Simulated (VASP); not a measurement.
Level of theory: LDA (Ceperley-Alder, Perdew-Zunger), VASP's LDA PAW potentials (set 64) (plane waves; VASP).

A VASP calculation is set up with these files.

INCAR:
```
ALGO = Normal
EDIFF = 1E-7
ENCUT = 400
ICHARG = 11
ISMEAR = 0
LASPH = .TRUE.
LCHARG = .FALSE.
LMAXMIX = 4
LORBIT = 11
LREAL = .FALSE.
LWAVE = .FALSE.
NELM = 100
PREC = Accurate
SIGMA = 0.05
SYSTEM = InTe
```

File POSCAR:
```
InTe
1
    0.0000000000     3.0527610951     3.0527610951
    3.0527610951    -0.0000000000     3.0527610951
    3.0527610951     3.0527610951    -0.0000000000
In Te
1 1
Direct
  0.0000000000   0.0000000000   0.0000000000
  0.5000000000   0.5000000000   0.5000000000
```

### KPOINTS
```
k-points along high-symmetry lines
15
Line-mode
Reciprocal
  0.000000   0.000000   0.000000 ! GAMMA
  0.500000   0.000000   0.500000 ! X

  0.500000   0.000000   0.500000 ! X
  0.625000   0.250000   0.625000 ! U

  0.375000   0.375000   0.750000 ! K
  0.000000   0.000000   0.000000 ! GAMMA

  0.000000   0.000000   0.000000 ! GAMMA
  0.500000   0.500000   0.500000 ! L

  0.500000   0.500000   0.500000 ! L
  0.500000   0.250000   0.750000 ! W

  0.500000   0.250000   0.750000 ! W
  0.500000   0.000000   0.500000 ! X
```

POTCAR, in this order: In_d Te (LDA.64 set). Program: vasp_std. Read from the step before: CHGCAR.

Output

File OUTCAR:
```
 ion  position               nearest neighbor table
   1  0.000  0.000  0.000-   2 3.05   2 3.05   2 3.05   2 3.05   2 3.05   2 3.05
   2  0.500  0.500  0.500-   1 3.05   1 3.05   1 3.05   1 3.05   1 3.05   1 3.05
  LATTYP: Found a face centered cubic cell.
 ALAT       =     6.1055221902
 Subroutine PRICEL returns:
 Original cell was already a primitive cell.
 Subroutine GETGRP returns: Found 48 space group operations
The static configuration has the point symmetry O_h .
The dynamic configuration has the point symmetry O_h .
 Subroutine INISYM returns: Found 48 space group operations
   k-points           NKPTS =     90   k-points in BZ     NKDIM =     90   number of bands    NBANDS=     13
   number of dos      NEDOS =    301   number of ions     NIONS =      2
   total plane-waves  NPLWV =  21952
   dimension x,y,z NGX =    28 NGY =   28 NGZ =   28
   dimension x,y,z NGXF=    56 NGYF=   56 NGZF=   56
   ions per type =               1   1
   PREC   = accura    normal or accurate (medium, high low for compatibility)
   ISTART =      0    job   : 0-new  1-cont  2-samecut
   ICHARG =     11    charge: 1-file 2-atom 10-const
   ISPIN  =      1    spin polarized calculation?
   LNONCOLLINEAR =      F non collinear calculations
   LSORBIT =      F    spin-orbit coupling
   INIWAV =      1    electr: 0-lowe 1-rand  2-diag
   ENCUT  =  400.0 eV  29.40 Ry    5.42 a.u.   7.04  7.04  7.04*2*pi/ulx,y,z
...
```

### OSZICAR
```
       N       E                     dE             d eps       ncg     rms          rms(c)
DAV:   1     0.110535290434E+03    0.11054E+03   -0.75028E+03  2365   0.126E+03
DAV:   2     0.176340408091E+00   -0.11036E+03   -0.10803E+03  2455   0.305E+02
DAV:   3    -0.767944112668E+01   -0.78558E+01   -0.75748E+01  3043   0.870E+01
DAV:   4    -0.789237472191E+01   -0.21293E+00   -0.21277E+00  3057   0.155E+01
DAV:   5    -0.789928212572E+01   -0.69074E-02   -0.69071E-02  3239   0.240E+00
DAV:   6    -0.789950295895E+01   -0.22083E-03   -0.22083E-03  3181   0.390E-01
DAV:   7    -0.789950691435E+01   -0.39554E-05   -0.39551E-05  3254   0.521E-02
DAV:   8    -0.789950700144E+01   -0.87091E-07   -0.86510E-07  2895   0.759E-03
   1 F= -.78995070E+01 E0= -.78993621E+01  d E =-.289797E-03
```

File OUTCAR:
```
 val. band max:        6.4920323416   @ k =   0.3214   0.3214   0.6429

 cond. band min:       6.5919234366   @ k =   0.1071   0.1071   0.1071



 k-point     1 :       0.0000    0.0000    0.0000
  band No.  band energies     occupation
      1      -7.5053      2.00000
      2      -7.5053      2.00000
      3      -7.4766      2.00000
      4      -7.4766      2.00000
      5      -7.4766      2.00000
      6      -5.6568      2.00000
      7       4.9395      2.00000
      8       5.5079      2.00000
      9       5.5079      2.00000
     10       5.5079      2.00000
     11      12.4698      0.00000
     12      12.4713      0.00000
     13      12.4729      0.00000

 k-point     2 :       0.0357    0.0000    0.0357
  band No.  band energies     occupation
      1      -7.5066      2.00000
      2      -7.5051      2.00000
      3      -7.4768      2.00000
      4      -7.4761      2.00000
      5      -7.4761      2.00000
      6      -5.6419      2.00000
      7       4.6065      2.00000
      8       5.4801      2.00000
      9       5.4801      2.00000
     10       5.8806      2.00000
     11      12.1412      0.00000
     12      12.3608      0.00000
     13      12.3631      0.00000

 k-point     3 :       0.0714    0.0000    0.0714
  band No.  band energies     occupation
      1      -7.5107      2.00000
      2      -7.5043      2.00000
      3      -7.4776      2.00000
      4      -7.4745      2.00000
      5      -7.4745      2.00000
      6      -5.5967      2.00000
      7       4.1334      2.00000
      8       5.3996      2.00000
      9       5.3996      2.00000
     10       6.4656      1.96998
     11      11.4252      0.00000
     12      12.2551      0.00000
     13      12.2595      0.00000

 k-point     4 :       0.1071    0.0000    0.1071
  band No.  band energies     occupation
      1      -7.5183      2.00000
      2      -7.5031      2.00000
      3      -7.4789      2.00000
      4      -7.4720      2.00000
...
```

The density is held fixed in this step, so its total energy and stress have no physical meaning. Unless said otherwise, spin-orbit coupling is left out, though it shifts the bands of the heavy elements here.

The structure comes from a measured InTe entry (Fm-3m) of the Crystallography Open Database, whose conditions weren't checked. It was relaxed first. The electron count is odd and the run is not spin-polarised, which forces a metal.
